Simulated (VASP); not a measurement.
A cell of CdSe (wurtzite) near equilibrium:

```
CdSe
1.0
    2.15044    -3.72467     0.00000
    2.15044     3.72467     0.00000
    0.00000     0.00000     7.01297
Cd Se
2 2
Direct
  0.66667   0.33333   0.49997
  0.33333   0.66667   0.99997
  0.66667   0.33333   0.87603
  0.33333   0.66667   0.37603
```

Computed with PBEsol GGA, VASP's PBE PAW potentials (set 64) (plane waves; VASP 6.6.1).

```
run               ΔE (meV/atom)   σxx   σyy   σzz  largest shear component, with its sign (GPa)  gap (eV)
----------------  -------------  ----  ----  ----  --------------------------------------------  --------
as it is                    0.0  0.42  0.42  0.40                                          0.00      0.54
after one change           49.5  6.50  6.50  6.48                                          0.00      0.74
```
Stress is in GPa, positive when the cell is compressed; gaps are those on the k-mesh, and 0.00 means metallic.

Problem. Name the change that produced these shifts.
A. isotropic strain of -1.0 %
B. biaxial strain of +3.0 % in the xy plane with the ions relaxed
C. isotropic strain of -3.0 %
D. isotropic strain of +0.5 %

Solution. C, isotropic strain of -3.0 %

The compound is CdSe in the wurtzite structure.
